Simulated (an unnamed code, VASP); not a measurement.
# Al53P54H36 (AlP(100) slab, H on both faces): VASP beside the unnamed code, part 2 of 2

One calculation is typed for both programs; each brings its own data sets. How far apart do they land? Of the first pair: The structure shown is the start of the unnamed-code relaxation below; VASP solves that cell, so the two are compared at the walk's first step.

VASP 6.6.1 and the unnamed code.

So far: Set-up; the unnamed code: relaxation, LDA.

**3. VASP: single point, LDA, start cell, pair 1**

Level of this step: LDA; plane waves and PAW (Al, P, H) (VASP).

The same cell, functional (in two slightly different forms), mesh and smearing now go to VASP, with its own data sets.

Lines of VASP's logs that name or quote its potential files are left out.

INCAR

```
SYSTEM = Al53P54H36
PREC = Accurate
ENCUT = 400
EDIFF = 1E-06
NELM = 120
ISMEAR = 0
SIGMA = 0.025
LREAL = Auto
ALGO = Normal
GGA = PW92
NBANDS = 332
LORBIT = 11
LWAVE = .FALSE.
LCHARG = .FALSE.
ISIF = 2
LASPH = .TRUE.
GGA_COMPAT = .FALSE.
```

POSCAR

```
Al53P54H36
1.0
   11.5887700000      0.0000000000      0.0000000000
    0.0000000000     11.5887700000      0.0000000000
    0.0000000000      0.0000000000     26.7553000000
Al P H
53 54 36
Direct
    0.2569125110      0.1868274200      0.2745100971
    0.0954372207      0.3330465615      0.3753686186
[... 2 atom lines left out ...]
    0.2638157458      0.1685597350      0.6737618341
    0.0935302021      0.9971895205      0.7720788031
[... 3 atom lines left out ...]
    0.0971285132      0.6659378001      0.5728509865
    0.2669826047      0.4997510521      0.6715604011
[... 3 atom lines left out ...]
    0.2620036466      0.8334620499      0.4738612537
    0.0965762544      0.0001812099      0.5746487612
    0.1147231328      0.6661103810      0.7701614260
[... 4 atom lines left out ...]
    0.5954212570      0.1634513413      0.6752792905
    0.3920519606      0.9999076692      0.7723105329
[... 3 atom lines left out ...]
    0.4301837037      0.6667057850      0.5729705890
    0.5919437524      0.4999063749      0.6724686324
[... 4 atom lines left out ...]
    0.4281472494      0.9998041207      0.5736583032
    0.5952831923      0.8368532640      0.6748606818
    0.4105440008      0.6659205420      0.7757603166
[... 4 atom lines left out ...]
    0.9234370861      0.1678176372      0.6728386525
[... 5 atom lines left out ...]
    0.9293911261      0.4998114554      0.6698598035
[... 5 atom lines left out ...]
    0.9282003181      0.8316585798      0.6728610780
[... 4 atom lines left out ...]
    0.0964727059      0.1657294087      0.5235598181
[... 1 atom line left out ...]
    0.0923135070      0.1646939235      0.7212813910
[... 3 atom lines left out ...]
    0.0963605283      0.4998804877      0.5226104734
    0.2640573590      0.6668611078      0.6221608429
    0.0962483508      0.5023483942      0.7195695806
[... 3 atom lines left out ...]
    0.0963173831      0.8341005991      0.5237317466
    0.2636431649      0.9998904111      0.6244407650
    0.0953595593      0.8301657553      0.7218009142
[... 3 atom lines left out ...]
    0.4293466865      0.1660573124      0.5232907125
[... 1 atom line left out ...]
    0.4278020877      0.1691292519      0.7254899029
[... 3 atom lines left out ...]
    0.4296918482      0.4999667782      0.5229692809
    0.5944461750      0.6683798194      0.6242090352
    0.4287857987      0.4998114554      0.7256992073
[... 3 atom lines left out ...]
    0.4287512825      0.8337122922      0.5230290821
    0.5936868192      0.0000690323      0.6234204064
    0.4285614435      0.8306834979      0.7256207181
[... 10 atom lines left out ...]
    0.9292358033      0.6669215111      0.6216002063
[... 5 atom lines left out ...]
    0.9290891095      0.9997609755      0.6235586968
[... 3 atom lines left out ...]
    0.1020729551      0.9994762171      0.8315399192
    0.2492585494      0.9997264593      0.7620209828
[... 6 atom lines left out ...]
    0.0314614925      0.6581975481      0.8182304067
[... 3 atom lines left out ...]
    0.5824000304      0.0026663744      0.7622190744
    0.4183532851      0.9999594435      0.8306615885
[... 6 atom lines left out ...]
    0.2561100099      0.6628313445      0.7849211184
    0.4359220176      0.6625638441      0.8340104577
[... 2 atom lines left out ...]
    0.9397114620      0.0003624198      0.7671414636
    0.6196429820      0.9998731531      0.7888306242
[... 7 atom lines left out ...]
    0.6075364340      0.6647124760      0.7923701098
```

KPOINTS

```
Automatic mesh
0
Gamma
1 1 1
0 0 0
```

The projector-augmented-wave data sets are Al, P and H (LDA family, release 64).

Launch:

```
export OMP_NUM_THREADS=3
mpirun -np 1 vasp_gam
```

Numbers of over 12 decimals in the logs are rounded to 6 here.

The program printed:

```text
[banner, memory and clock lines left out]
running    1 mpi-ranks, on    1 nodes
[...]
Offloading initialized ...    1 GPUs detected
[...]
|                                                                             |
|               ----> ADVICE to this user running VASP <----                  |
|                                                                             |
|     You enforced a specific xc type in the INCAR file but a different       |
|     [... a line on the potential file left out ...]
|     I HOPE YOU KNOW WHAT YOU ARE DOING!                                     |
|                                                                             |

 LDA part: xc-table for (Slater(with rela. corr.)+PW92), standard interpolation
 POSCAR, INCAR and KPOINTS ok, starting setup
[...]
entering main loop
       N       E                     dE             d eps       ncg     rms          rms(c)
DAV:   1     0.262427359601E+04    0.26243E+04   -0.16125E+05   664   0.953E+02
DAV:   2    -0.358117852980E+03   -0.29824E+04   -0.28047E+04   968   0.197E+02
DAV:   3    -0.726749513639E+03   -0.36863E+03   -0.36327E+03   808   0.718E+01
DAV:   4    -0.745764514215E+03   -0.19015E+02   -0.18955E+02   848   0.181E+01
[...]
DAV:  38    -0.708068370070E+03   -0.28855E-05   -0.21968E-07   544   0.454E-04    0.193E-03
DAV:  39    -0.708068371817E+03   -0.17466E-05   -0.24829E-07   560   0.340E-04    0.113E-03
DAV:  40    -0.708068372128E+03   -0.31086E-06   -0.44643E-08   544   0.236E-04
   1 F= -.70806837E+03 E0= -.70805180E+03  d E =-.331514E-01
```

OUTCAR, selected parts (step 3):

```text
  FREE ENERGIE OF THE ION-ELECTRON SYSTEM (eV)
  ---------------------------------------------------
  free  energy   TOTEN  =      -708.0683721278 eV

  energy  without entropy=     -708.0352207231  energy(sigma->0) =     -708.05179643
```

**4. Differences**

Known differences besides the potentials themselves: the two LDA forms differ slightly; the cutoff is 420 eV in the unnamed code and 400 eV in VASP (PREC = Accurate, projectors in real space); VASP's log shows a relativistic correction to its local exchange, the unnamed code's none. Total energies have different zeros and are not compared.

Forces on 10 of the 143 atoms, those with the largest forces and the largest differences (eV/Å; atoms numbered as in POSCAR):

```csv
atom,"unnamed code x, y, z","VASP x, y, z"
Al5,"0.007, -0.599, -0.464","0.007, -0.599, -0.462"
Al6,"0.635, -0.375, -0.129","0.635, -0.376, -0.146"
Al16,"0.574, 0.057, 0.386","0.573, 0.057, 0.385"
Al33,"-0.517, -0.014, 0.380","-0.517, -0.015, 0.379"
Al34,"-0.700, -0.082, 0.311","-0.700, -0.084, 0.313"
Al41,"0.203, 0.020, -1.357","0.190, 0.020, -1.356"
Al52,"0.645, -0.018, 0.334","0.643, -0.018, 0.335"
H119,"0.067, 0.008, 0.012","0.110, 0.003, -0.011"
H122,"0.124, -0.264, 0.255","0.098, -0.262, 0.209"
H135,"-0.096, 0.056, -0.016","-0.069, 0.053, 0.032"
```

The forces differ by 9.5 meV/Å r.m.s., which is 6.4 % of the r.m.s. force of 0.149 eV/Å (both taken over all components). Where the cell holds vacuum, a pressure given here is an average over it and none of the material.

**5. The unnamed code: relaxation, LDA**

This run makes the geometry at which the two programs are then compared.

The structure compared here is the end of the unnamed-code relaxation.

This is the run of step 2 again, met here at its other cell.

**6. VASP: single point, LDA, relaxed atoms in a fixed cell, pair 2**

The same cell, functional (in two slightly different forms), mesh and smearing now go to VASP, with its own data sets.

INCAR is that of step 3.

POSCAR

```
Al53P54H36
1.0
   11.5887700000      0.0000000000      0.0000000000
    0.0000000000     11.5887700000      0.0000000000
    0.0000000000      0.0000000000     26.7553000000
Al P H
53 54 36
Direct
    0.2551700000      0.1871200000      0.2739500000
    0.0936400000      0.3339400000      0.3754600000
[... 2 atom lines left out ...]
    0.2594200000      0.1612200000      0.6706100000
    0.0903100000      0.9910100000      0.7709000000
[... 3 atom lines left out ...]
    0.1049800000      0.6671400000      0.5754500000
    0.2633300000      0.5075600000      0.6677900000
[... 3 atom lines left out ...]
    0.2600700000      0.8343200000      0.4750200000
    0.1017500000      0.0007600000      0.5767900000
    0.1144600000      0.6822900000      0.7638000000
[... 4 atom lines left out ...]
    0.5894300000      0.1648900000      0.6732200000
    0.3882700000      0.0136300000      0.7762500000
[... 3 atom lines left out ...]
    0.4191200000      0.6670000000      0.5751100000
    0.5902100000      0.5029500000      0.6722400000
[... 4 atom lines left out ...]
    0.4175600000      0.0002100000      0.5756800000
    0.5947500000      0.8356100000      0.6745900000
    0.4023600000      0.6591600000      0.7780900000
[... 4 atom lines left out ...]
    0.9251000000      0.1679100000      0.6715100000
[... 5 atom lines left out ...]
    0.9286700000      0.5023000000      0.6689300000
[... 5 atom lines left out ...]
    0.9412700000      0.8313100000      0.6730100000
[... 4 atom lines left out ...]
    0.0944800000      0.1651700000      0.5234400000
[... 1 atom line left out ...]
    0.0904400000      0.1636200000      0.7217200000
[... 3 atom lines left out ...]
    0.0949000000      0.5018900000      0.5229900000
    0.2632400000      0.6811400000      0.6271100000
    0.0946100000      0.5078900000      0.7185900000
[... 3 atom lines left out ...]
    0.0949500000      0.8346700000      0.5244900000
    0.2610100000      0.9891800000      0.6280600000
    0.1140100000      0.8414300000      0.7139200000
[... 3 atom lines left out ...]
    0.4278900000      0.1657100000      0.5234100000
[... 1 atom line left out ...]
    0.4236000000      0.1714900000      0.7231000000
[... 3 atom lines left out ...]
    0.4280700000      0.5010100000      0.5231700000
    0.5906700000      0.6701500000      0.6229900000
    0.4244900000      0.5023600000      0.7231600000
[... 3 atom lines left out ...]
    0.4261600000      0.8340700000      0.5237700000
    0.5897100000      0.9993500000      0.6227500000
    0.4687400000      0.8376600000      0.7455000000
[... 10 atom lines left out ...]
    0.9297800000      0.6685700000      0.6201200000
[... 5 atom lines left out ...]
    0.9277000000      0.9997300000      0.6225700000
    0.7697700000      0.8340000000      0.7194900000
[... 2 atom lines left out ...]
    0.0942700000      0.9964000000      0.8305200000
    0.2493400000      0.9982300000      0.7688700000
[... 6 atom lines left out ...]
    0.0419800000      0.6689100000      0.8152500000
    0.8965100000      0.6647600000      0.8089900000
[... 2 atom lines left out ...]
    0.5619700000      0.8435900000      0.7804900000
    0.4294200000      0.0315500000      0.8325500000
[... 6 atom lines left out ...]
    0.2554000000      0.6696600000      0.7833700000
    0.4402500000      0.6376600000      0.8344700000
[... 2 atom lines left out ...]
    0.9300700000      0.0041000000      0.7749900000
[... 8 atom lines left out ...]
    0.6387400000      0.6600500000      0.8056000000
```

KPOINTS is that of step 3.

The program printed:

```text
[banner, memory and clock lines left out]
running    1 mpi-ranks, on    1 nodes
[...]
Offloading initialized ...    1 GPUs detected
[...]
[... a notice as in an earlier step ...]

 LDA part: xc-table for (Slater(with rela. corr.)+PW92), standard interpolation
 POSCAR, INCAR and KPOINTS ok, starting setup
[...]
entering main loop
       N       E                     dE             d eps       ncg     rms          rms(c)
DAV:   1     0.261984400556E+04    0.26198E+04   -0.16127E+05   664   0.953E+02
DAV:   2    -0.362476806826E+03   -0.29823E+04   -0.28071E+04   984   0.197E+02
DAV:   3    -0.728862665712E+03   -0.36639E+03   -0.36149E+03   792   0.715E+01
DAV:   4    -0.747645299141E+03   -0.18783E+02   -0.18720E+02   872   0.180E+01
[...]
DAV:  34    -0.711212834388E+03   -0.53487E-05   -0.39290E-07   536   0.912E-04    0.222E-03
DAV:  35    -0.711212837320E+03   -0.29320E-05   -0.92239E-07   560   0.971E-04    0.196E-03
DAV:  36    -0.711212837701E+03   -0.38122E-06   -0.13576E-07   568   0.505E-04
   1 F= -.71121284E+03 E0= -.71120323E+03  d E =-.192186E-01
```

Parts of OUTCAR (step 6):

```text
  FREE ENERGIE OF THE ION-ELECTRON SYSTEM (eV)
  ---------------------------------------------------
  free  energy   TOTEN  =      -711.2128377012 eV

  energy  without entropy=     -711.1936191310  energy(sigma->0) =     -711.20322842
```

**7. Differences**

The largest component of a force difference here is 46 meV/Å. Where the cell holds vacuum, a pressure given here is an average over it and none of the material.

**8. Results**

* r.m.s. force difference (single point, LDA, start cell, pair 1): 9.5 meV/Å
* r.m.s. force difference (single point, LDA, relaxed atoms in a fixed cell, pair 2): 9 meV/Å

In words: The r.m.s. force difference is 9.5 meV/Å (single point, LDA, start cell, pair 1), within the 12 meV/Å picked in this series as the mark of a large difference. Such differences can come from data sets, numerical settings and the points named under the comparisons, not from the functional's error against experiment.

[Lines on the potential files, build, host, timing and source positions are cut from VASP's logs without a mark.]

[Logs are printed without paths, hosts, clocks, repeated set-up lines and the standing remarks that a program may print on its own settings, such as how far it seeks lower states.]

[Hosts, paths, dates, database ids (printed as entryN), source tags and the programs' standing remarks are cut or masked in the printed files.]

[VASP runs that did not converge can be left out without a line of their own.]
